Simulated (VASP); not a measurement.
Level of theory: PBEsol GGA, VASP's PBE PAW potentials (set 64) (plane waves; VASP).

The input files of a VASP run:

**INCAR**
```
# general
SYSTEM              = Ge
PREC                = Accurate
ENCUT               = 500
LREAL               = .False.
LASPH               = .True.

# electronic loop
EDIFF               = 1E-6
NELM                = 100
ALGO                = Normal
LMAXMIX             = 4

# smearing
ISMEAR              = 0
SIGMA               = 0.05

# functional
GGA                 = PS

# ions
IBRION              = 2
NSW                 = 30
ISIF                = 3
EDIFFG              = -0.01

# output
LWAVE               = .False.
LCHARG              = .False.

# other
LATTICE_CONSTRAINTS = .FALSE. .FALSE. .TRUE.
```

### KPOINTS
```
K-points
0
G
4 6 6
```

File POSCAR:
```
Ge
1.0
  5.7758642352   0.0000000000   0.0000000000
  0.0000000000   4.1531177342   0.0000000000
  0.0000000000   0.0000000000   3.9353814646
Ge
4
Cart
  0.0000000000   0.0000000000   0.0000000000
  1.4439660588   0.0000000000   1.9676907323
  2.8879321176   2.0765588671   1.9676907323
  4.3318981764   2.0765588671   0.0000000000
```

POTCAR, in this order: Ge_d (PBE.64 set). Program: vasp_std.

The run wrote:

**OSZICAR**
```
...
DAV:   1     0.481996546969E+03    0.48200E+03   -0.28292E+04  3513   0.449E+03
DAV:   2     0.629359979071E+02   -0.41906E+03   -0.41331E+03  3168   0.833E+02
DAV:   3    -0.158106153419E+02   -0.78747E+02   -0.77969E+02  3612   0.215E+02
DAV:   4    -0.198222989763E+02   -0.40117E+01   -0.40050E+01  3571   0.576E+01
DAV:   5    -0.199076756783E+02   -0.85377E-01   -0.85353E-01  3704   0.939E+00    0.439E+00
DAV:   6    -0.197262617324E+02    0.18141E+00   -0.10014E-01  3952   0.317E+00    0.251E+00
DAV:   7    -0.196333745720E+02    0.92887E-01   -0.15104E-01  3409   0.303E+00    0.207E-01
DAV:   8    -0.196355532374E+02   -0.21787E-02   -0.18337E-02  3697   0.157E+00    0.101E-01
DAV:   9    -0.196359188484E+02   -0.36561E-03   -0.64294E-04  3866   0.158E-01    0.427E-02
DAV:  10    -0.196359820755E+02   -0.63227E-04   -0.90892E-05  3791   0.104E-01    0.128E-02
DAV:  11    -0.196359905923E+02   -0.85167E-05   -0.12558E-05  2927   0.223E-02    0.264E-03
DAV:  12    -0.196359912201E+02   -0.62781E-06   -0.18092E-06  2920   0.938E-03
   1 F= -.19635991E+02 E0= -.19635688E+02  d E =-.196360E+02
       N       E                     dE             d eps       ncg     rms          rms(c)
DAV:   1    -0.199088639675E+02   -0.27287E+00   -0.13100E+01  4880   0.376E+01    0.311E+00
DAV:   2    -0.197442977411E+02    0.16457E+00   -0.59541E-01  3634   0.113E+01    0.176E+00
DAV:   3    -0.196560041195E+02    0.88294E-01   -0.19038E-01  4155   0.607E+00    0.288E-01
DAV:   4    -0.196570032841E+02   -0.99916E-03   -0.48285E-02  3393   0.281E+00    0.171E-01
DAV:   5    -0.196564871818E+02    0.51610E-03   -0.22862E-03  3840   0.627E-01    0.608E-02
DAV:   6    -0.196564991519E+02   -0.11970E-04   -0.34598E-04  3316   0.195E-01    0.191E-02
DAV:   7    -0.196564973493E+02    0.18026E-05   -0.13903E-05  4174   0.458E-02    0.692E-03
DAV:   8    -0.196564967465E+02    0.60279E-06   -0.42219E-06  3101   0.284E-02
   2 F= -.19656497E+02 E0= -.19656309E+02  d E =-.205055E-01
       N       E                     dE             d eps       ncg     rms          rms(c)
DAV:   1    -0.196730686648E+02   -0.16571E-01   -0.70867E-01  4854   0.788E+00    0.746E-01
DAV:   2    -0.196636146924E+02    0.94540E-02   -0.32860E-02  3629   0.284E+00    0.421E-01
DAV:   3    -0.196587982149E+02    0.48165E-02   -0.11415E-02  4154   0.151E+00    0.749E-02
DAV:   4    -0.196588621051E+02   -0.63890E-04   -0.31132E-03  3400   0.751E-01    0.443E-02
DAV:   5    -0.196588375440E+02    0.24561E-04   -0.13020E-04  3799   0.149E-01    0.157E-02
DAV:   6    -0.196588395858E+02   -0.20418E-05   -0.24032E-05  3333   0.572E-02    0.429E-03
DAV:   7    -0.196588396835E+02   -0.97676E-07   -0.10634E-06  1973   0.117E-02
   3 F= -.19658840E+02 E0= -.19658616E+02  d E =-.228485E-01
       N       E                     dE             d eps       ncg     rms          rms(c)
DAV:   1    -0.196588925425E+02   -0.52957E-04   -0.28688E-03  4867   0.510E-01    0.475E-02
DAV:   2    -0.196588534051E+02    0.39137E-04   -0.13157E-04  3652   0.183E-01    0.268E-02
DAV:   3    -0.196588338397E+02    0.19565E-04   -0.47491E-05  4162   0.976E-02    0.476E-03
DAV:   4    -0.196588343677E+02   -0.52803E-06   -0.12693E-05  3322   0.483E-02    0.279E-03
DAV:   5    -0.196588344722E+02   -0.10446E-06   -0.44306E-07  1654   0.952E-03
   4 F= -.19658834E+02 E0= -.19658609E+02  d E =-.228433E-01
       N       E                     dE             d eps       ncg     rms          rms(c)
DAV:   1    -0.196668106715E+02   -0.79763E-02   -0.28243E-01  4822   0.521E+00    0.502E-01
DAV:   2    -0.196619928791E+02    0.48178E-02   -0.11404E-02  3944   0.174E+00    0.279E-01
DAV:   3    -0.196599776069E+02    0.20153E-02   -0.49213E-03  4192   0.968E-01    0.555E-02
DAV:   4    -0.196599951338E+02   -0.17527E-04   -0.14986E-03  3327   0.546E-01    0.260E-02
DAV:   5    -0.196599957346E+02   -0.60081E-06   -0.57142E-05  3727   0.920E-02    0.141E-02
DAV:   6    -0.196599948292E+02    0.90535E-06   -0.99188E-06  3916   0.392E-02
   5 F= -.19659995E+02 E0= -.19659865E+02  d E =-.116036E-02
       N       E                     dE             d eps       ncg     rms          rms(c)
DAV:   1    -0.196602045340E+02   -0.20880E-03   -0.51294E-03  4864   0.712E-01    0.665E-02
DAV:   2    -0.196601181586E+02    0.86375E-04   -0.20066E-04  4014   0.231E-01    0.370E-02
DAV:   3    -0.196600822327E+02    0.35926E-04   -0.89339E-05  4178   0.129E-01    0.745E-03
DAV:   4    -0.196600831451E+02   -0.91240E-06   -0.27558E-05  3325   0.744E-02    0.343E-03
DAV:   5    -0.196600832209E+02   -0.75734E-07   -0.93496E-07  1821   0.136E-02
   6 F= -.19660083E+02 E0= -.19659967E+02  d E =-.124875E-02
       N       E                     dE             d eps       ncg     rms          rms(c)
DAV:   1    -0.196607019536E+02   -0.61881E-03   -0.20282E-02  4861   0.141E+00    0.134E-01
DAV:   2    -0.196603543129E+02    0.34764E-03   -0.79965E-04  4008   0.463E-01    0.745E-02
DAV:   3    -0.196602089160E+02    0.14540E-03   -0.35752E-04  4168   0.261E-01    0.149E-02
DAV:   4    -0.196602111253E+02   -0.22093E-05   -0.11027E-04  3341   0.149E-01    0.681E-03
DAV:   5    -0.196602113334E+02   -0.20806E-06   -0.44894E-06  3192   0.276E-02
   7 F= -.19660211E+02 E0= -.19660119E+02  d E =-.137686E-02
       N       E                     dE             d eps       ncg     rms          rms(c)
DAV:   1    -0.196602263055E+02   -0.15180E-04   -0.23117E-04  4852   0.156E-01    0.138E-02
DAV:   2    -0.196602225687E+02    0.37368E-05   -0.82697E-06  3660   0.462E-02    0.788E-03
DAV:   3    -0.196602209237E+02    0.16450E-05   -0.39722E-06  2989   0.272E-02    0.150E-03
DAV:   4    -0.196602210751E+02   -0.15144E-06   -0.12730E-06  1688   0.167E-02
   8 F= -.19660221E+02 E0= -.19660131E+02  d E =-.138660E-02
       N       E                     dE             d eps       ncg     rms          rms(c)
DAV:   1    -0.196602594730E+02   -0.38549E-04   -0.89285E-04  4881   0.295E-01    0.280E-02
DAV:   2    -0.196602441854E+02    0.15288E-04   -0.34598E-05  3979   0.967E-02    0.156E-02
DAV:   3    -0.196602378381E+02    0.63473E-05   -0.15467E-05  4166   0.543E-02    0.313E-03
DAV:   4    -0.196602381552E+02   -0.31708E-06   -0.47933E-06  3150   0.311E-02
   9 F= -.19660238E+02 E0= -.19660153E+02  d E =-.140368E-02
       N       E                     dE             d eps       ncg     rms          rms(c)
DAV:   1    -0.196603520996E+02   -0.11426E-03   -0.20321E-03  3853   0.561E-01    0.628E-02
DAV:   2    -0.196602831282E+02    0.68971E-04   -0.22841E-04  3757   0.252E-01    0.352E-02
DAV:   3    -0.196602491778E+02    0.33950E-04   -0.72638E-05  4151   0.123E-01    0.620E-03
DAV:   4    -0.196602499641E+02   -0.78632E-06   -0.20366E-05  3372   0.580E-02    0.351E-03
DAV:   5    -0.196602500826E+02   -0.11851E-06   -0.74722E-07  1625   0.119E-02
  10 F= -.19660250E+02 E0= -.19660167E+02  d E =-.119275E-04
       N       E                     dE             d eps       ncg     rms          rms(c)
DAV:   1    -0.196602502632E+02   -0.29908E-06   -0.74813E-07  1625   0.109E-02    0.977E-04
DAV:   2    -0.196602502603E+02    0.29031E-08   -0.22860E-07  1594   0.681E-03
  11 F= -.19660250E+02 E0= -.19660167E+02  d E =-.121051E-04
       N       E                     dE             d eps       ncg     rms          rms(c)
DAV:   1    -0.196602659004E+02   -0.15637E-04   -0.49641E-04  4560   0.194E-01    0.153E-02
DAV:   2    -0.196602614533E+02    0.44472E-05   -0.12746E-05  3752   0.555E-02    0.853E-03
DAV:   3    -0.196602595682E+02    0.18851E-05   -0.45291E-06  3320   0.291E-02    0.157E-03
DAV:   4    -0.196602597385E+02   -0.17033E-06   -0.15623E-06  1811   0.181E-02
  12 F= -.19660260E+02 E0= -.19660180E+02  d E =-.947824E-05
```

File OUTCAR:
```
------------------------ aborting loop because EDIFF is reached ----------------------------------------
  FORCE on cell =-STRESS in cart. coord.  units (eV):
  Direction    XX          YY          ZZ          XY          YZ          ZX
  --------------------------------------------------------------------------------------
  Total       -1.7175141     -2.5719658     -0.0296522      0.0000000      0.0000000      0.0000000
  in kB      -28.9082568    -43.2899207     -0.4990891      0.0000000      0.0000000      0.0000000
  external PRESSURE =     -24.2324222 kB  Pullay stress =       0.0000000 kB
  volume of cell :       95.19
      direct lattice vectors                 reciprocal lattice vectors
     5.775864235  0.000000000  0.000000000     0.173134263  0.000000000  0.000000000
     0.000000000  4.153117734  0.000000000     0.000000000  0.240782965  0.000000000
     0.000000000  0.000000000  3.968238456     0.000000000  0.000000000  0.252000985
 POSITION                                       TOTAL-FORCE (eV/Angst)
 -----------------------------------------------------------------------------------
      5.75568      0.00000      0.00000        -0.009968     -0.000000     -0.000000
      1.46415      0.00000      1.98412         0.009968      0.000000      0.000000
      2.86775      2.07656      1.98412        -0.009968     -0.000000     -0.000000
      4.35208      2.07656      0.00000         0.009968      0.000000      0.000000
 -----------------------------------------------------------------------------------
    total drift:                                0.000000     -0.000000     -0.000000
  FREE ENERGIE OF THE ION-ELECTRON SYSTEM (eV)
  ---------------------------------------------------
  free  energy   TOTEN  =       -19.6602597385 eV

  energy  without entropy=      -19.6601000646  energy(sigma->0) =      -19.66017990

 reached required accuracy - stopping structural energy minimisation
```
(Selected blocks of OUTCAR.)

### CONTCAR
```
Ge
   1.00000000000000
     5.7758642352000003    0.0000000000000000    0.0000000000000000
     0.0000000000000000    4.1531177342000003    0.0000000000000000
     0.0000000000000000    0.0000000000000000    3.9682384555585548
  Ge
     4
Direct
     0.9965062620059066    0.0000000000000000    0.0000000000000000
     0.2534937379940934    0.0000000000000000    0.5000000000000000
     0.4965062620059066    0.5000000000000000    0.5000000000000000
     0.7534937379940934    0.5000000000000000    0.0000000000000000
```

File OUTCAR:
```
 val. band max:        4.3412617216   @ k =   0.0000   0.0000   0.0000

 cond. band min:       4.4522534915   @ k =   0.0000   0.1667   0.0000


 Fermi energy:         4.3906264565

 k-point     1 :       0.0000    0.0000    0.0000
  band No.  band energies     occupation
      1     -20.3491      2.00000
      2     -20.3301      2.00000
      3     -20.3235      2.00000
      4     -20.3067      2.00000
      5     -20.2937      2.00000
      6     -20.2767      2.00000
      7     -20.2734      2.00000
      8     -20.2660      2.00000
      9     -20.2580      2.00000
     10     -20.1750      2.00000
     11     -20.1734      2.00000
     12     -20.1334      2.00000
     13     -20.1137      2.00000
     14     -20.1052      2.00000
     15     -20.0892      2.00000
     16     -20.0797      2.00000
     17     -20.0796      2.00000
     18     -20.0731      2.00000
     19     -20.0510      2.00000
     20     -20.0316      2.00000
     21      -8.0348      2.00000
     22      -4.4434      2.00000
     23      -4.2562      2.00000
     24       1.2445      2.00000
     25       1.7777      2.00000
     26       3.8756      2.00000
     27       4.2096      2.00000
     28       4.3413      1.83736
     29       4.6187      0.00000
     30       4.7943      0.00000
     31       5.5093      0.00000
     32       6.7025      0.00000
     33       6.9849      0.00000

 k-point     2 :       0.2500    0.0000    0.0000
  band No.  band energies     occupation
      1     -20.3457      2.00000
      2     -20.3276      2.00000
      3     -20.3256      2.00000
      4     -20.3137      2.00000
      5     -20.3001      2.00000
      6     -20.2954      2.00000
      7     -20.2657      2.00000
      8     -20.2556      2.00000
      9     -20.2178      2.00000
     10     -20.2116      2.00000
     11     -20.1681      2.00000
     12     -20.1375      2.00000
     13     -20.1200      2.00000
     14     -20.0962      2.00000
     15     -20.0870      2.00000
...
```

The compound is Ge in the diamond structure. This cell stands for a stretched (110) film, as a bulk cell without vacuum: a and b are held fixed, while c and the atoms' positions relax. The held lengths aren't in the ratio √2 of cubic diamond, so the strain against the cubic crystal differs between the two axes. The 4 × 6 × 6 mesh is coarse for germanium with so small a gap, so the stresses, the relaxed length and the gap between the printed band edges shouldn't be taken as converged in k-points. Symmetry was kept, so distortions that lower it aren't found.
